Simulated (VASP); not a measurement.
All values below come from PBEsol GGA, VASP's PBE PAW potentials (set 64) (plane waves; VASP).

VASP input:

### POSCAR
```
Ag2O
1.0
  4.3969409289   0.0000000000   0.0000000000
  0.0000000000   4.3969409289   0.0000000000
  0.0000000000   0.0000000000   4.3969409289
Ag O
4 2
Cart
  3.2977056967   1.0992352322   3.2977056967
  1.0992352322   3.2977056967   3.2977056967
  3.2977056967   3.2977056967   1.0992352322
  1.0992352322   1.0992352322   1.0992352322
  4.3969409289   0.0000000000   0.0000000000
  2.1984704645   2.1984704645   2.1984704645
```

**INCAR**
```
LMAXMIX = 4   ! l cut-off of mixed one-centre charges
ISIF = 3   ! ions, shape and volume
NSW = 40   ! most ionic steps
ALGO = Normal
ENCUT = 620   ! plane-wave cut-off (eV)
ISMEAR = 0   ! Gaussian
PREC = Accurate
IBRION = 2   ! conjugate gradients
SIGMA = 0.05   ! width (eV)
PSTRESS = 300
LREAL = .FALSE.
EDIFF = 1E-6   ! SCF stop (eV)
LCHARG = .FALSE.
LWAVE = .FALSE.
GGA = PS   ! PBEsol
NELM = 100
LASPH = .TRUE.
SYSTEM = Ag2O
EDIFFG = -0.02   ! ionic stop
```

### KPOINTS
```
kpoints
0
G
  5 5 5
0 0 0
```

POTCAR, in this order: Ag O (PBE.64 set). Program: vasp_std.

The resulting files:

**OSZICAR**
```
       N       E                     dE             d eps       ncg     rms          rms(c)
DAV:   1     0.460159329236E+03    0.46016E+03   -0.32924E+04   660   0.195E+03
DAV:   2     0.780557295510E+00   -0.45938E+03   -0.44657E+03   717   0.421E+02
DAV:   3    -0.264938598662E+02   -0.27274E+02   -0.27042E+02   732   0.102E+02
DAV:   4    -0.268196430342E+02   -0.32578E+00   -0.32543E+00   742   0.118E+01
DAV:   5    -0.268218303494E+02   -0.21873E-02   -0.21863E-02   755   0.965E-01    0.354E+01
DAV:   6    -0.226207845934E+02    0.42010E+01   -0.21877E+01   784   0.396E+01    0.194E+01
DAV:   7    -0.225423378269E+02    0.78447E-01   -0.19148E+00   666   0.116E+01    0.130E+01
DAV:   8    -0.225854289103E+02   -0.43091E-01   -0.89629E-01   713   0.516E+00    0.339E+00
DAV:   9    -0.225030984397E+02    0.82330E-01   -0.23717E-01   819   0.344E+00    0.997E-01
DAV:  10    -0.225022782248E+02    0.82021E-03   -0.57155E-02   722   0.138E+00    0.376E-01
DAV:  11    -0.225019272201E+02    0.35100E-03   -0.13845E-03   713   0.257E-01    0.851E-02
DAV:  12    -0.225019126278E+02    0.14592E-04   -0.20329E-04   741   0.847E-02    0.598E-02
DAV:  13    -0.225019132986E+02   -0.67076E-06   -0.12706E-05   719   0.213E-02    0.411E-03
DAV:  14    -0.225019134123E+02   -0.11375E-06   -0.53719E-07   370   0.622E-03
   1 F= -.65848640E+01 E0= -.65848640E+01  d E =-.658486E+01
```

File OUTCAR:
```
------------------------ aborting loop because EDIFF is reached ----------------------------------------
  FORCE on cell =-STRESS in cart. coord.  units (eV):
  Direction    XX          YY          ZZ          XY          YZ          ZX
  --------------------------------------------------------------------------------------
  Total       15.8885620     15.8885620     15.8885620      0.0000000     -0.0000000      0.0000000
  in kB      299.4630775    299.4630775    299.4630775      0.0000000     -0.0000000      0.0000000
  external PRESSURE =      -0.5369225 kB  Pullay stress =     300.0000000 kB
  volume of cell :       85.01
      direct lattice vectors                 reciprocal lattice vectors
     4.396940929  0.000000000  0.000000000     0.227430847  0.000000000  0.000000000
     0.000000000  4.396940929  0.000000000     0.000000000  0.227430847  0.000000000
     0.000000000  0.000000000  4.396940929     0.000000000  0.000000000  0.227430847
  FREE ENERGIE OF THE ION-ELECTRON SYSTEM (eV)
  ---------------------------------------------------
  free  energy   TOTEN  =       -22.5019134123 eV

  energy  without entropy=      -22.5019134123  energy(sigma->0) =      -22.50191341
  enthalpy is  TOTEN    =        -6.5848639595 eV   P V=       15.9170494529

 reached required accuracy - stopping structural energy minimisation
```
(Selected blocks of OUTCAR.)

The compound is Ag2O in the cuprite structure. It was relaxed first under an external pressure of 30 GPa.
